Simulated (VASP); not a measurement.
# CrN (P-6m2) in VASP: further runs

Runs on CrN. Level: LDA. Tasks: single point.

Everything below comes from runs of VASP 6.6.1. Logs are shortened: lines on timing, memory, paths and dates and some standing lists are left out, and cuts for length are marked.

**1. The structure**

The structure is hexagonal, space group P-6m2 (No. 187). The conventional cell has a = 2.896 Å, b = 2.896 Å, c = 2.827 Å, α = 90.00°, β = 90.00°, γ = 120.00°. Cr (site symmetry -6m2) has 6 N at 2.19 Å as nearest neighbours. N (site symmetry -6m2) has 6 Cr at 2.19 Å as nearest neighbours.

The cell comes from a database or a generator and needn't be the stable form of this composition.

**2. Single point, LDA, collinear spin, ferromagnetic start**

INCAR reads:

```
PREC = Accurate ; ENCUT = 520
EDIFF = 1E-6 ; ISMEAR = 0
SIGMA = 0.05 ; LREAL = False
LASPH = True ; NELM = 100
ALGO = Normal ; ISIF = 2
LWAVE = False ; LCHARG = False
ISPIN = 2 ; MAGMOM = 3 0
LORBIT = 11 ; LMAXMIX = 4
GGA = CA ; NBANDS = 20
```

KPOINTS reads:

```
Automatic mesh
0
Gamma
  7 7 7
```

POSCAR reads:

```
CrN
1.0
    2.8962474700      0.0000000000      0.0000000000
   -1.4481237300      2.5082238800      0.0000000000
    0.0000000000      0.0000000000      2.8265940400
Cr N
1 1
Direct
    0.0000000000      0.0000000000      0.0000000000
    0.6666666667      0.3333333333      0.5000000000
```

Potentials or basis: VASP PAW LDA potentials, release 64 (Cr_pv, N).

Launch:

```sh
cat potpaw_LDA.64/Cr_pv/POTCAR potpaw_LDA.64/N/POTCAR > POTCAR
mpirun -np 1 vasp_std > vasp.out
```

OUTCAR:

```text
PREC = Accurate
   ENCUT = 520
   EDIFF = 1E-6
   ISMEAR = 0
   LREAL = False
   LASPH = True
   NELM = 100
   ISIF = 2
   ISPIN = 2
   LORBIT = 11
   GGA = CA

 ion  position               nearest neighbor table
   1  0.000  0.000  0.000-   2 2.19   2 2.19   2 2.19   2 2.19   2 2.19   2 2.19
   2  0.667  0.333  0.500-   1 2.19   1 2.19   1 2.19   1 2.19   1 2.19   1 2.19

  LATTYP: Found a hexagonal cell.
 ALAT       =     2.8962474700
 C/A-ratio  =     0.9759504563

  Lattice vectors:

 A1 = (   2.8962474700,   0.0000000000,   0.0000000000)
 A2 = (  -1.4481237300,   2.5082238800,   0.0000000000)
 A3 = (   0.0000000000,   0.0000000000,   2.8265940400)

Analysis of symmetry for initial positions (statically):
=====================================================================
 Subroutine PRICEL returns:
 Original cell was already a primitive cell.

 Routine SETGRP: Setting up the symmetry group for a
 hexagonal supercell.

 Subroutine GETGRP returns: Found 12 space group operations
 (whereof 12 operations were pure point group operations)
 out of a pool of 24 trial point group operations.

The static configuration has the point symmetry D_3h.

Analysis of symmetry for dynamics (positions and initial velocities):
=====================================================================
 Subroutine PRICEL returns:
 Original cell was already a primitive cell.

 Routine SETGRP: Setting up the symmetry group for a
 hexagonal supercell.

 Subroutine GETGRP returns: Found 12 space group operations
 (whereof 12 operations were pure point group operations)
 out of a pool of 24 trial point group operations.

The dynamic configuration has the point symmetry D_3h.

Analysis of structural, dynamic, and magnetic symmetry:
=====================================================================
 Subroutine PRICEL returns:
 Original cell was already a primitive cell.

 Routine SETGRP: Setting up the symmetry group for a
 hexagonal supercell.

 Subroutine GETGRP returns: Found 12 space group operations
 (whereof 12 operations were pure point group operations)
 out of a pool of 24 trial point group operations.

The overall configuration has the point symmetry D_3h.

 Subroutine INISYM returns: Found 12 space group operations
 (whereof 12 operations are pure point group operations),
 and found     1 'primitive' translations

----------------------------------------------------------------------------------------

                                     Primitive cell

  volume of cell :      20.5336

  direct lattice vectors                    reciprocal lattice vectors
     2.896247470  0.000000000  0.000000000     0.345274363  0.199344246  0.000000000
    -1.448123730  2.508223880  0.000000000     0.000000000  0.398688493  0.000000000
     0.000000000  0.000000000  2.826594040     0.000000000  0.000000000  0.353782675

  length of vectors
     2.896247470  2.896247463  2.826594040     0.398688493  0.398688493  0.353782675

  position of ions in fractional coordinates (direct lattice)
     0.000000000  0.000000000  0.000000000
     0.666666667  0.333333333  0.500000000

  ion indices of the primitive-cell ions
   primitive index   ion index
                 1           1
                 2           2

----------------------------------------------------------------------------------------

 KPOINTS: Automatic mesh

Automatic generation of k-mesh.
 Grid dimensions read from file:
 generate k-points for:    7    7    7

 Generating k-lattice:

  Cartesian coordinates                     Fractional coordinates (reciprocal lattice)
     0.049324909  0.028477749  0.000000000     0.142857143  0.000000000  0.000000000
     0.000000000  0.056955499  0.000000000     0.000000000  0.142857143  0.000000000
     0.000000000  0.000000000  0.050540382     0.000000000  0.000000000  0.142857143

  Length of vectors
     0.056955499  0.056955499  0.050540382

  Shift w.r.t. Gamma in fractional coordinates (k-lattice)
     0.000000000  0.000000000  0.000000000

 Subroutine IBZKPT returns following result:
 ===========================================

 Found     32 irreducible k-points:

 Following reciprocal coordinates:
            Coordinates               Weight
  0.000000  0.000000  0.000000      1.000000
  0.142857  0.000000  0.000000      6.000000
  0.285714  0.000000  0.000000      6.000000
  0.428571  0.000000  0.000000      6.000000
  0.142857  0.142857  0.000000      6.000000
  0.285714  0.142857  0.000000     12.000000
[... 16 lines left out ...]
  0.428571  0.142857  0.285714     12.000000
  0.285714  0.285714  0.285714     12.000000
 [... further k-points ...]
   k-points           NKPTS =     32   k-points in BZ     NKDIM =     32   number of bands    NBANDS=     20
   number of dos      NEDOS =    301   number of ions     NIONS =      2
   total plane-waves  NPLWV =  13824
   dimension x,y,z NGX =    24 NGY =   24 NGZ =   24
   dimension x,y,z NGXF=    48 NGYF=   48 NGZF=   48
   ions per type =               1   1
   NGX,Y,Z   is equivalent  to a cutoff of  13.78, 13.78, 14.12 a.u.
   NGXF,Y,Z  is equivalent  to a cutoff of  27.55, 27.55, 28.23 a.u.
 SYSTEM =  unknown system
   PREC   = accura    normal or accurate (medium, high low for compatibility)
   ISTART =      0    job   : 0-new  1-cont  2-samecut
   ICHARG =      2    charge: 1-file 2-atom 10-const
   ISPIN  =      2    spin polarized calculation?
   LNONCOLLINEAR =      F non collinear calculations
   LSORBIT =      F    spin-orbit coupling
   LASPH  =      T    aspherical Exc in radial PAW
   ENCUT  =  520.0 eV  38.22 Ry    6.18 a.u.   5.39  5.39  5.26*2*pi/ulx,y,z
   NELM   =    100;   NELMIN=  2; NELMDL= -5     # of ELM steps
   EDIFF  = 0.1E-05   stopping-criterion for ELM
   LREAL  =      F    real-space projection
   EDIFFG = 0.1E-04   stopping-criterion for IOM
   NSW    =      0    number of steps for IOM
   IBRION =     -1    ionic relax: 0-MD 1-quasi-New 2-CG
   NFREE  =      0    steps in history (QN), initial steepest desc. (CG)
   ISIF   =      2    stress and relaxation
   ISYM   =      2    0-nonsym 1-usesym 2-fastsym
   POTIM  = 0.5000    time-step for ionic-motion
   TEBEG  =    0.0;   TEEND  =   0.0 temperature during run
   PSTRESS=    0.0 pullay stress
   NELECT =      17.0000    total number of electrons
   NUPDOWN=      -1.0000    fix difference up-down
   EMIN   =  10.00;   EMAX   =-10.00  energy-range for DOS
   EFERMI =   0.00;   METHOD = LEGACY
   ISMEAR =     0;   SIGMA  =   0.05  broadening in eV -4-tet -1-fermi 0-gaus
   EFERMI_NEDOS =   21; number of points for ismear=-14 and -15
   IALGO  =     38    algorithm
   IMIX   =      4    mixing-type and parameters
     AMIX     =   0.40;   BMIX     =  1.00
     AMIX_MAG =   1.60;   BMIX_MAG =  1.00
  volume/ion in A,a.u.               =      10.27        69.28
  Fermi-wavevector in a.u.,A,eV,Ry     =   1.537220  2.904924 32.151180  2.363045
  Thomas-Fermi vector in A             =   2.643759
   LORBIT       =     11    0 simple, 1 ext, 2 COOP (PROOUT), +10 PAW based schemes
   GGA     = CA    functional components
   LHFCALC =     F    Hartree Fock is set to
   AEXX    =    0.0000 exact exchange contribution
   IVDW    =     0    specifies the selected vdW correction
   LEPSILON=     F    determine dielectric tensor
   LRPA    =     F    only Hartree local field effects (RPA)
 spin polarized calculation
 Gauss-broadening in eV      SIGMA  =   0.05
  energy-cutoff  :      520.00
  volume of cell :       20.53
 maximum number of plane-waves:       574
 NGX is ok and might be reduce to    24
   NGX = 11   NGY = 11   NGZ = 11

 number of electron      17.0000005 magnetization       0.0520069

 Free energy of the ion-electron system (eV)
  ---------------------------------------------------
  ext. energy  EPLUGINS =         0.00000000
  ---------------------------------------------------
  free energy    TOTEN  =       -19.96009994 eV

  energy without entropy =      -19.95765945  energy(sigma->0) =      -19.95887970

 E-fermi :   8.1395     XC(G=0): -13.0027

 val. band max:        8.1166273312   @ k =   0.2857   0.0000   0.4286
 cond. band min:       8.1409827375   @ k =   0.2857   0.0000   0.0000
 fundamental gap:      0.0243554062
 Fermi energy:         8.1394591553

 spin component 1

 k-point     1 :       0.0000    0.0000    0.0000
  band No.  band energies     occupation
      1     -35.4095      1.00000
      2     -35.1287      1.00000
      3     -35.1287      1.00000
      4      -8.0851      1.00000
      5       4.8995      1.00000
      6       4.8995      1.00000
[... 12 lines left out ...]
     19      28.7955      0.00000
     20      35.3781      0.00000

 k-point     2 :       0.1429    0.0000    0.0000
  band No.  band energies     occupation
      1     -35.4045      1.00000
      2     -35.1690      1.00000
      3     -35.1382      1.00000
      4      -7.7894      1.00000
      5       4.0745      1.00000
      6       5.0671      1.00000
[... 12 lines left out ...]
     19      30.9708      0.00000
     20      33.8891      0.00000

 k-point     3 :       0.2857    0.0000    0.0000
  band No.  band energies     occupation
      1     -35.3932      1.00000
      2     -35.2585      1.00000
      3     -35.1593      1.00000
      4      -7.0403      1.00000
      5       2.5459      1.00000
      6       4.9267      1.00000
[... 12 lines left out ...]
     19      31.0748      0.00000
     20      33.3907      0.00000

 k-point     4 :       0.4286    0.0000    0.0000
  band No.  band energies     occupation
      1     -35.3841      1.00000
      2     -35.3295      1.00000
      3     -35.1762      1.00000
      4      -6.3092      1.00000
      5       1.3653      1.00000
      6       4.5207      1.00000
[... 429 lines left out ...]
 k-point    23 :       0.4286    0.1429    0.2857
  band No.  band energies     occupation
      1     -35.4910      1.00000
      2     -35.3094      1.00000
      3     -35.1908      1.00000
      4      -5.8170      1.00000
      5       1.9490      1.00000
      6       3.3127      1.00000
[... 12 lines left out ...]
     19      31.9320      0.00000
     20      34.7135      0.00000

 k-point    24 :       0.2857    0.2857    0.2857
  band No.  band energies     occupation
      1     -35.4895      1.00000
      2     -35.2824      1.00000
      3     -35.2286      1.00000
      4      -5.7583      1.00000
      5       2.3187      1.00000
      6       3.0976      1.00000
[... 12 lines left out ...]
     19      31.4534      0.00000
     20      36.0328      0.00000

 [... further k-points ...]

 spin component 2

 k-point     1 :       0.0000    0.0000    0.0000
  band No.  band energies     occupation
      1     -35.3538      1.00000
      2     -35.0695      1.00000
      3     -35.0695      1.00000
      4      -8.0909      1.00000
      5       4.9153      1.00000
      6       4.9153      1.00000
[... 12 lines left out ...]
     19      28.8085      0.00000
     20      35.3947      0.00000

 k-point     2 :       0.1429    0.0000    0.0000
  band No.  band energies     occupation
      1     -35.3488      1.00000
      2     -35.1099      1.00000
      3     -35.0790      1.00000
      4      -7.7955      1.00000
      5       4.0858      1.00000
      6       5.0804      1.00000
[... 12 lines left out ...]
     19      30.9815      0.00000
     20      33.9026      0.00000

 k-point     3 :       0.2857    0.0000    0.0000
  band No.  band energies     occupation
      1     -35.3374      1.00000
      2     -35.1997      1.00000
      3     -35.1001      1.00000
      4      -7.0471      1.00000
      5       2.5507      1.00000
      6       4.9394      1.00000
[... 12 lines left out ...]
     19      31.0874      0.00000
     20      33.4023      0.00000

 k-point     4 :       0.4286    0.0000    0.0000
  band No.  band energies     occupation
      1     -35.3284      1.00000
      2     -35.2708      1.00000
      3     -35.1171      1.00000
      4      -6.3170      1.00000
      5       1.3674      1.00000
      6       4.5365      1.00000
[... 429 lines left out ...]
 k-point    23 :       0.4286    0.1429    0.2857
  band No.  band energies     occupation
      1     -35.4356      1.00000
      2     -35.2507      1.00000
      3     -35.1317      1.00000
      4      -5.8251      1.00000
      5       1.9541      1.00000
      6       3.3183      1.00000
[... 12 lines left out ...]
     19      31.9429      0.00000
     20      34.7265      0.00000

 k-point    24 :       0.2857    0.2857    0.2857
  band No.  band energies     occupation
      1     -35.4341      1.00000
      2     -35.2236      1.00000
      3     -35.1697      1.00000
      4      -5.7666      1.00000
      5       2.3250      1.00000
      6       3.1052      1.00000
[... 12 lines left out ...]
     19      31.4617      0.00000
     20      36.0444      0.00000

 [... further k-points ...]

------------------------ aborting loop because EDIFF is reached ----------------------------------------

  FORCE on cell =-STRESS in cart. coord.  units (eV):
  Direction    XX          YY          ZZ          XY          YZ          ZX
  --------------------------------------------------------------------------------------
  -------------------------------------------------------------------------------------
  Total       -7.4487107     -7.4487107     -9.8419651     -0.0000000      0.0000000     -0.0000000
  in kB     -581.2009108   -581.2009086   -767.9394836     -0.0000012      0.0000000     -0.0000000
  external PRESSURE =    -643.4471010 kB  Pullay stress =       0.0000000 kB

 VOLUME and BASIS-vectors are now :
 -----------------------------------------------------------------------------
  energy-cutoff  :      520.00
  volume of cell :       20.53
      direct lattice vectors                 reciprocal lattice vectors
     2.896247470  0.000000000  0.000000000     0.345274363  0.199344246  0.000000000
    -1.448123730  2.508223880  0.000000000     0.000000000  0.398688493  0.000000000
     0.000000000  0.000000000  2.826594040     0.000000000  0.000000000  0.353782675

 POSITION                                       TOTAL-FORCE (eV/Angst)
 -----------------------------------------------------------------------------------
      0.00000      0.00000      0.00000         0.000000     -0.000000      0.000000
      1.44812      0.83607      1.41330        -0.000000      0.000000      0.000000
 -----------------------------------------------------------------------------------
    total drift:                               -0.000000      0.000000      0.000000

  FREE ENERGIE OF THE ION-ELECTRON SYSTEM (eV)
  ---------------------------------------------------
  free  energy   TOTEN  =       -19.9600999446 eV

  energy  without entropy=      -19.9576594525  energy(sigma->0) =      -19.95887970

 total charge

# of ion       s       p       d       tot
------------------------------------------
    1        0.266   6.277   4.097  10.640
    2        1.231   2.281   0.000   3.512
--------------------------------------------------
tot          1.497   8.558   4.097  14.152

 magnetization (x)

# of ion       s       p       d       tot
------------------------------------------
    1        0.000   0.000   0.059   0.059
    2       -0.000  -0.007   0.000  -0.007
--------------------------------------------------
tot         -0.000  -0.007   0.059   0.052
```

Wall time 89 s (1 thread of AMD EPYC, shared host); peak memory 0.11 GiB.

Results:

| Item | Value |
| --- | --- |
| Free energy | -19.9601 eV |
| Pressure | -64.3 GPa |
| Band gap on the k mesh | none (metal or under the smearing width) |
| Net moment | 0.05 μB per cell |
| Site moments | Cr +0.06; N -0.01 μB |
| Valence electrons inside the program's atomic spheres | Cr 10.64; N 3.51 |

Levels at points of the mesh, in eV from the Fermi level:
Spin up:
| k point | band 6 | band 7 | band 8 | band 9 | band 10 | band 11 | band 12 | band 13 |
| --- | --- | --- | --- | --- | --- | --- | --- | --- |
| (0.00, 0.00, 0.00) | -3.24 | -2.83 | -1.97 | 0.16 | 0.16 | 1.78 | 1.78 | 4.00 |
Spin down:
| k point | band 4 | band 5 | band 6 | band 7 | band 8 | band 9 | band 10 | band 11 | band 12 | band 13 |
| --- | --- | --- | --- | --- | --- | --- | --- | --- | --- | --- |
| (0.00, 0.00, 0.00) | -16.23 | -3.22 | -3.22 | -2.80 | -1.98 | 0.22 | 0.22 | 1.80 | 1.80 | 4.01 |

Caveat: the starting moments collapsed, and a magnetic state may lie lower; the pressure on the cell as given is tens of GPa.

(Part 1 of 2 ends here.)
